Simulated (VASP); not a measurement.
Output of a VASP run:

OSZICAR:
```
       N       E                     dE             d eps       ncg     rms          rms(c)
DAV:   1     0.357541274289E+01    0.35754E+01   -0.10349E+04   584   0.129E+03
DAV:   2    -0.952146260672E+02   -0.98790E+02   -0.94890E+02   716   0.250E+02
DAV:   3    -0.987770828926E+02   -0.35625E+01   -0.35580E+01   638   0.429E+01
DAV:   4    -0.987943952113E+02   -0.17312E-01   -0.17312E-01   656   0.363E+00
DAV:   5    -0.987945524659E+02   -0.15725E-03   -0.15725E-03   644   0.329E-01    0.286E+00
DAV:   6    -0.933583194435E+02    0.54362E+01   -0.25903E+00   578   0.177E+01    0.325E+00
DAV:   7    -0.934144154678E+02   -0.56096E-01   -0.53976E-01   572   0.759E+00    0.151E+00
DAV:   8    -0.933945274186E+02    0.19888E-01   -0.37723E-01   560   0.652E+00    0.706E-01
DAV:   9    -0.934524524573E+02   -0.57925E-01   -0.20625E-01   560   0.567E+00    0.312E-01
DAV:  10    -0.934535831075E+02   -0.11307E-02   -0.42861E-02   572   0.216E+00    0.159E-01
DAV:  11    -0.934596579050E+02   -0.60748E-02   -0.19177E-02   566   0.169E+00    0.920E-02
DAV:  12    -0.934610142359E+02   -0.13563E-02   -0.90407E-04   596   0.326E-01    0.578E-02
DAV:  13    -0.934611044303E+02   -0.90194E-04   -0.17182E-04   572   0.184E-01    0.250E-02
DAV:  14    -0.934615156883E+02   -0.41126E-03   -0.43040E-04   566   0.293E-01    0.202E-02
DAV:  15    -0.934615173216E+02   -0.16333E-05   -0.59636E-06   632   0.161E-02    0.173E-02
DAV:  16    -0.934615236922E+02   -0.63706E-05   -0.11414E-06   602   0.155E-02    0.158E-02
DAV:  17    -0.934615291288E+02   -0.54365E-05   -0.21174E-05   590   0.626E-02    0.102E-02
DAV:  18    -0.934615334726E+02   -0.43438E-05   -0.29191E-06   560   0.200E-02    0.799E-03
DAV:  19    -0.934615340694E+02   -0.59684E-06   -0.15309E-07   606   0.502E-03    0.638E-03
DAV:  20    -0.934615344388E+02   -0.36940E-06   -0.17228E-07   486   0.504E-03    0.486E-03
DAV:  21    -0.934615345406E+02   -0.10182E-06   -0.13768E-08   322   0.148E-03    0.442E-03
DAV:  22    -0.934615350582E+02   -0.51763E-06   -0.83851E-08   400   0.264E-03    0.141E-03
DAV:  23    -0.934615351530E+02   -0.94729E-07   -0.22507E-08   280   0.168E-03
   1 F= -.93461535E+02 E0= -.93461535E+02  d E =-.100657E-17
```

OUTCAR:
```
------------------------ aborting loop because EDIFF is reached ----------------------------------------
  FORCE on cell =-STRESS in cart. coord.  units (eV):
  Direction    XX          YY          ZZ          XY          YZ          ZX
  --------------------------------------------------------------------------------------
  Total        0.6983636      0.6983636      0.6983636      0.0000000      0.0000000      0.0000000
  in kB       18.9024893     18.9024893     18.9024893      0.0000000      0.0000000      0.0000000
  external PRESSURE =      18.9024893 kB  Pullay stress =       0.0000000 kB
  volume of cell :       59.19
      direct lattice vectors                 reciprocal lattice vectors
     3.897245142  0.000000000  0.000000000     0.256591506  0.000000000  0.000000000
     0.000000000  3.897245142  0.000000000     0.000000000  0.256591506  0.000000000
     0.000000000  0.000000000  3.897245142     0.000000000  0.000000000  0.256591506
 POSITION                                       TOTAL-FORCE (eV/Angst)
 -----------------------------------------------------------------------------------
      0.00000      0.00000      0.00000         0.000000      0.000000      0.000000
      1.94862      1.94862      1.94862         0.000000      0.000000      0.000000
 -----------------------------------------------------------------------------------
    total drift:                                0.000000     -0.000000     -0.000000
  FREE ENERGIE OF THE ION-ELECTRON SYSTEM (eV)
  ---------------------------------------------------
  free  energy   TOTEN  =       -93.4615351530 eV

  energy  without entropy=      -93.4615351530  energy(sigma->0) =      -93.46153515
```
(Selected blocks of OUTCAR.)

POSCAR:
```
TlBr
1
    3.8972451424     0.0000000000     0.0000000000
    0.0000000000     3.8972451424     0.0000000000
    0.0000000000     0.0000000000     3.8972451424
Tl Br
1 1
Direct
  0.0000000000   0.0000000000   0.0000000000
  0.5000000000   0.5000000000   0.5000000000
```

### Question
Reconstruct the remaining input files.

### Answer
Several could match; the one computed here: the input of the run itself, SCAN meta-GGA, plane waves, VASP's PBE PAW potentials (set 64).

**INCAR**
```
! general
SYSTEM  = TlBr
PREC    = Accurate
ENCUT   = 520   ! plane-wave cut-off (eV)
LREAL   = .False.   ! projection in real space or not
LASPH   = .True.   ! aspherical one-centre terms

! electronic loop
EDIFF   = 1E-7   ! SCF stop (eV)
NELM    = 100   ! most electronic steps
ALGO    = Normal   ! blocked Davidson
LMAXMIX = 4   ! l cut-off of mixed one-centre charges
LMIXTAU = .True.

! smearing
ISMEAR  = 0   ! Gaussian
SIGMA   = 0.05

! functional
METAGGA = SCAN

! ions
ISIF    = 2   ! forces and stress, cell fixed

! output
LWAVE   = .False.
LCHARG  = .False.
```

File KPOINTS:
```
Automatic mesh
0
G
 7 7 7
0 0 0
```

POTCAR, in this order: Tl_d Br (PBE.64 set). Program: vasp_std.

The compound is TlBr in the CsCl type structure. This cell is one point of a volume scan, at 0.94 of the reference volume.
